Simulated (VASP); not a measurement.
These are PBE GGA, VASP's PBE PAW potentials (set 64) (plane waves; VASP) values and carry that method's errors.

Input for VASP

KPOINTS:
```
Automatic mesh
0
Gamma
8 8 4
0 0 0
```

### INCAR
```
SYSTEM  =  Tb
PREC  =  Accurate; ENCUT  =  300; LREAL  =  .FALSE.
LASPH  =  .TRUE.
EDIFF  =  1E-6; NELM  =  100; ALGO  =  Normal
LMAXMIX  =  6
ISMEAR  =  0; SIGMA  =  0.1
GGA  =  PE
ISPIN  =  2; MAGMOM  =  2*6.0
IBRION  =  2; NSW  =  50; ISIF  =  3
EDIFFG  =  -0.01
LWAVE  =  .FALSE.; LCHARG  =  .FALSE.; LORBIT  =  11
```

**POSCAR**
```
Tb
1
    1.8000000000    -3.1176910000     0.0000000000
    1.8000000000     3.1176910000     0.0000000000
    0.0000000000     0.0000000000     5.6900000000
Tb
2
Direct
  0.3333330000   0.6666670000   0.2500000000
  0.6666670000   0.3333330000   0.7500000000
```

POTCAR, in this order: Tb (PBE.64 set). Program: vasp_std.

Output of the run:

### OSZICAR
```
...
DAV:   3    -0.189271394062E+02    0.13549E+00   -0.21221E-01  3731   0.457E+00    0.101E+00
DAV:   4    -0.189379097470E+02   -0.10770E-01   -0.39081E-03  5426   0.544E-01    0.458E-01
DAV:   5    -0.189391489083E+02   -0.12392E-02   -0.18274E-03  5958   0.226E-01    0.326E-01
DAV:   6    -0.189395128976E+02   -0.36399E-03   -0.66079E-04  5641   0.288E-01    0.264E-01
DAV:   7    -0.189393355483E+02    0.17735E-03   -0.73636E-05  5408   0.174E-01    0.242E-01
DAV:   8    -0.189392146438E+02    0.12090E-03   -0.27278E-04  5460   0.205E-01    0.211E-01
DAV:   9    -0.189393070817E+02   -0.92438E-04   -0.19942E-04  6252   0.829E-02    0.195E-01
DAV:  10    -0.189393384843E+02   -0.31403E-04   -0.13700E-05  4848   0.741E-02    0.186E-01
DAV:  11    -0.189393511227E+02   -0.12638E-04   -0.11889E-05  5374   0.434E-02    0.195E-01
DAV:  12    -0.189393517767E+02   -0.65395E-06   -0.26363E-05  5038   0.367E-02    0.158E-01
DAV:  13    -0.189393478932E+02    0.38834E-05   -0.82703E-06  3801   0.405E-02    0.122E-01
DAV:  14    -0.189393373566E+02    0.10537E-04   -0.17504E-05  3898   0.417E-02    0.433E-02
DAV:  15    -0.189393348372E+02    0.25193E-05   -0.79121E-06  4024   0.235E-02    0.219E-02
DAV:  16    -0.189393323160E+02    0.25212E-05   -0.15493E-06  2780   0.844E-03    0.184E-02
DAV:  17    -0.189393319987E+02    0.31735E-06   -0.40027E-07  1761   0.922E-03
  19 F= -.18939332E+02 E0= -.18908313E+02  d E =-.603794E-04  mag=    11.6820
       N       E                     dE             d eps       ncg     rms          rms(c)
DAV:   1    -0.189861544126E+02   -0.46822E-01   -0.11101E-01  5046   0.558E+00    0.691E+00
DAV:   2    -0.202489557240E+02   -0.12628E+01   -0.73044E+00  3802   0.187E+01    0.294E+01
DAV:   3    -0.188533417470E+02    0.13956E+01   -0.17794E+00  3776   0.133E+01    0.335E+00
DAV:   4    -0.189371942987E+02   -0.83853E-01   -0.42276E-02  5595   0.173E+00    0.289E+00
DAV:   5    -0.189379677541E+02   -0.77346E-03   -0.12805E-02  5592   0.105E+00    0.127E+00
DAV:   6    -0.189397552151E+02   -0.17875E-02   -0.45641E-03  6041   0.744E-01    0.828E-01
DAV:   7    -0.189394514472E+02    0.30377E-03   -0.66511E-04  6088   0.385E-01    0.795E-01
DAV:   8    -0.189386627525E+02    0.78869E-03   -0.74245E-04  6360   0.316E-01    0.730E-01
DAV:   9    -0.189387605909E+02   -0.97838E-04   -0.23440E-03  6175   0.239E-01    0.688E-01
DAV:  10    -0.189393291165E+02   -0.56853E-03   -0.17958E-04  5383   0.116E-01    0.666E-01
DAV:  11    -0.189394118362E+02   -0.82720E-04   -0.36340E-05  5612   0.107E-01    0.642E-01
DAV:  12    -0.189395090853E+02   -0.97249E-04   -0.15334E-04  5138   0.242E-01    0.568E-01
DAV:  13    -0.189395234830E+02   -0.14398E-04   -0.24899E-04  6301   0.164E-01    0.427E-01
DAV:  14    -0.189394900112E+02    0.33472E-04   -0.32472E-04  5182   0.233E-01    0.389E-01
DAV:  15    -0.189395066377E+02   -0.16627E-04   -0.85282E-05  6258   0.674E-02    0.318E-01
DAV:  16    -0.189394491838E+02    0.57454E-04   -0.25631E-05  5245   0.883E-02    0.231E-01
DAV:  17    -0.189394224205E+02    0.26763E-04   -0.96965E-05  4605   0.107E-01    0.726E-02
DAV:  18    -0.189394405088E+02   -0.18088E-04   -0.27778E-05  4918   0.491E-02    0.745E-02
DAV:  19    -0.189394380457E+02    0.24631E-05   -0.96746E-06  5057   0.285E-02    0.409E-02
DAV:  20    -0.189394384259E+02   -0.38016E-06   -0.16128E-06  2528   0.965E-03
  20 F= -.18939438E+02 E0= -.18908637E+02  d E =-.166807E-03  mag=    11.6783
       N       E                     dE             d eps       ncg     rms          rms(c)
DAV:   1    -0.191313519143E+02   -0.19191E+00   -0.42860E-01  5049   0.113E+01    0.138E+01
DAV:   2    -0.243886381080E+02   -0.52573E+01   -0.33303E+01  3840   0.383E+01    0.617E+01
DAV:   3    -0.185976113774E+02    0.57910E+01   -0.73136E+00  4133   0.228E+01    0.108E+01
DAV:   4    -0.189309045326E+02   -0.33329E+00   -0.24892E-01  6084   0.375E+00    0.738E+00
DAV:   5    -0.189350291338E+02   -0.41246E-02   -0.12553E-01  5203   0.346E+00    0.329E+00
DAV:   6    -0.189393924553E+02   -0.43633E-02   -0.19818E-02  6072   0.190E+00    0.218E+00
DAV:   7    -0.189350117126E+02    0.43807E-02   -0.12401E-02  5885   0.839E-01    0.160E+00
DAV:   8    -0.189370937709E+02   -0.20821E-02   -0.89289E-03  5852   0.464E-01    0.145E+00
DAV:   9    -0.189379726469E+02   -0.87888E-03   -0.61244E-04  5312   0.219E-01    0.146E+00
DAV:  10    -0.189373122886E+02    0.66036E-03   -0.15704E-04  5701   0.116E-01    0.147E+00
DAV:  11    -0.189361582396E+02    0.11540E-02   -0.41585E-04  4709   0.182E-01    0.139E+00
DAV:  12    -0.189367371978E+02   -0.57896E-03   -0.90574E-04  5129   0.364E-01    0.124E+00
DAV:  13    -0.189390502845E+02   -0.23131E-02   -0.24002E-03  5280   0.768E-01    0.118E+00
DAV:  14    -0.189390585910E+02   -0.83065E-05   -0.13154E-03  6131   0.398E-01    0.789E-01
DAV:  15    -0.189386008295E+02    0.45776E-03   -0.11377E-03  5102   0.492E-01    0.553E-01
DAV:  16    -0.189390765984E+02   -0.47577E-03   -0.89561E-04  6359   0.274E-01    0.607E-01
DAV:  17    -0.189393007212E+02   -0.22412E-03   -0.19134E-04  5821   0.235E-01    0.737E-01
DAV:  18    -0.189393098840E+02   -0.91628E-05   -0.46466E-05  5960   0.495E-02    0.699E-01
DAV:  19    -0.189392715116E+02    0.38372E-04   -0.34259E-05  4723   0.647E-02    0.471E-01
DAV:  20    -0.189393004053E+02   -0.28894E-04   -0.80370E-05  5117   0.767E-02    0.296E-01
DAV:  21    -0.189392997072E+02    0.69809E-06   -0.14320E-05  4819   0.654E-02    0.206E-01
DAV:  22    -0.189393082067E+02   -0.84995E-05   -0.20228E-05  5223   0.656E-02    0.130E-01
DAV:  23    -0.189393116299E+02   -0.34232E-05   -0.14953E-05  4340   0.377E-02    0.106E-01
DAV:  24    -0.189393093586E+02    0.22713E-05   -0.39923E-06  3396   0.349E-02    0.791E-02
DAV:  25    -0.189393104899E+02   -0.11313E-05   -0.48598E-06  2161   0.257E-02    0.309E-02
DAV:  26    -0.189393160565E+02   -0.55666E-05   -0.14383E-05  3056   0.489E-02    0.175E-02
DAV:  27    -0.189393151998E+02    0.85670E-06   -0.13425E-06  2280   0.162E-02
  21 F= -.18939315E+02 E0= -.18908897E+02  d E =-.435805E-04  mag=    11.6707
       N       E                     dE             d eps       ncg     rms          rms(c)
DAV:   1    -0.190001388021E+02   -0.60823E-01   -0.21581E-01  5091   0.713E+00    0.615E+00
DAV:   2    -0.200577570559E+02   -0.10576E+01   -0.23678E+00  4071   0.162E+01    0.269E+01
DAV:   3    -0.188376702563E+02    0.12201E+01   -0.28480E+00  3947   0.172E+01    0.229E+00
DAV:   4    -0.189296397378E+02   -0.91969E-01   -0.62921E-02  5357   0.205E+00    0.147E+00
DAV:   5    -0.189384116028E+02   -0.87719E-02   -0.10365E-02  5857   0.862E-01    0.506E-01
DAV:   6    -0.189401582141E+02   -0.17466E-02   -0.81699E-03  6017   0.519E-01    0.725E-01
DAV:   7    -0.189398423792E+02    0.31583E-03   -0.81885E-04  5238   0.491E-01    0.602E-01
DAV:   8    -0.189388997050E+02    0.94267E-03   -0.15184E-03  5498   0.570E-01    0.465E-01
DAV:   9    -0.189392883461E+02   -0.38864E-03   -0.14702E-03  6257   0.230E-01    0.471E-01
DAV:  10    -0.189394664834E+02   -0.17814E-03   -0.34097E-04  4748   0.411E-01    0.418E-01
DAV:  11    -0.189394937686E+02   -0.27285E-04   -0.24487E-04  6079   0.161E-01    0.333E-01
DAV:  12    -0.189394180164E+02    0.75752E-04   -0.44359E-04  5481   0.216E-01    0.196E-01
DAV:  13    -0.189394529872E+02   -0.34971E-04   -0.15174E-04  6202   0.198E-01    0.130E-01
DAV:  14    -0.189394622180E+02   -0.92308E-05   -0.12452E-04  6514   0.103E-01    0.105E-01
DAV:  15    -0.189394569123E+02    0.53057E-05   -0.15674E-05  4862   0.237E-02    0.127E-01
DAV:  16    -0.189394424146E+02    0.14498E-04   -0.27614E-05  3088   0.454E-02    0.175E-01
DAV:  17    -0.189394482564E+02   -0.58418E-05   -0.38471E-06  3684   0.189E-02    0.222E-01
DAV:  18    -0.189394555475E+02   -0.72911E-05   -0.53707E-06  3560   0.208E-02    0.686E-02
DAV:  19    -0.189394544294E+02    0.11181E-05   -0.18184E-05  5504   0.563E-02    0.414E-02
DAV:  20    -0.189394532037E+02    0.12257E-05   -0.29473E-06  3274   0.177E-02    0.400E-02
DAV:  21    -0.189394537419E+02   -0.53820E-06   -0.11351E-06  1940   0.720E-03
  22 F= -.18939454E+02 E0= -.18908778E+02  d E =-.182123E-03  mag=    11.6739
```

File OUTCAR:
```
------------------------ aborting loop because EDIFF is reached ----------------------------------------
  FORCE on cell =-STRESS in cart. coord.  units (eV):
  Direction    XX          YY          ZZ          XY          YZ          ZX
  --------------------------------------------------------------------------------------
  Total       -0.0023252     -0.0023252     -0.0059108      0.0000000      0.0000000      0.0000000
  in kB       -0.0578434     -0.0578434     -0.1470423      0.0000000      0.0000000      0.0000000
  external PRESSURE =      -0.0875764 kB  Pullay stress =       0.0000000 kB
  volume of cell :       64.40
      direct lattice vectors                 reciprocal lattice vectors
     1.796095335 -3.110927926  0.000000000     0.278381659 -0.160723749 -0.000000000
     1.796095335  3.110927926 -0.000000000     0.278381659  0.160723749 -0.000000000
     0.000000000  0.000000000  5.763206958    -0.000000000  0.000000000  0.173514505
 POSITION                                       TOTAL-FORCE (eV/Angst)
 -----------------------------------------------------------------------------------
      1.79610      1.03698      1.44080        -0.000000     -0.000000      0.000000
      1.79610     -1.03698      4.32241         0.000000      0.000000     -0.000000
 -----------------------------------------------------------------------------------
    total drift:                                0.000300      0.001897     -0.000016
  FREE ENERGIE OF THE ION-ELECTRON SYSTEM (eV)
  ---------------------------------------------------
  free  energy   TOTEN  =       -18.9394537419 eV

  energy  without entropy=      -18.8781012885  energy(sigma->0) =      -18.90877752

 total charge

# of ion       s       p       d       f       tot
--------------------------------------------------
    1        2.085   5.582   0.487   8.156  16.310
    2        2.085   5.582   0.487   8.156  16.310
--------------------------------------------------
tot          4.170  11.164   0.975  16.312  32.620

 magnetization (x)

# of ion       s       p       d       f       tot
--------------------------------------------------
    1        0.001  -0.042   0.064   5.645   5.668
    2        0.001  -0.042   0.064   5.645   5.668
--------------------------------------------------
tot          0.003  -0.084   0.129  11.289  11.336

 reached required accuracy - stopping structural energy minimisation
```
(Selected blocks of OUTCAR.)

**CONTCAR**
```
Tb
   1.00000000000000
     1.7960953354334634   -3.1109279255784488    0.0000000000000000
     1.7960953354334634    3.1109279255784488   -0.0000000000000000
     0.0000000000000000    0.0000000000000000    5.7632069580279897
  Tb
     2
Direct
     0.3333330000000032    0.6666669999999968    0.2500000000000000
     0.6666669999999968    0.3333330000000032    0.7500000000000000
```

At this cut-off the stress carries a Pulay error, which pulls relaxed volumes low.

The structure is a typed Tb crystal (P6_3/mmc). This run relaxes it in ferromagnetic order. The 4f electrons are in the valence with no U, so plain PBE leaves partly filled 4f bands at the Fermi level, whereas in real Tb the 4f shell is localised, with its filled levels well below it. Symmetry was kept, so distortions that lower it aren't found. The run is one of a series of settings (EDIFFG = -0.01, IBRION = 2, ISIF = 3, NSW = 50 against the base run), some of them coarse on purpose.
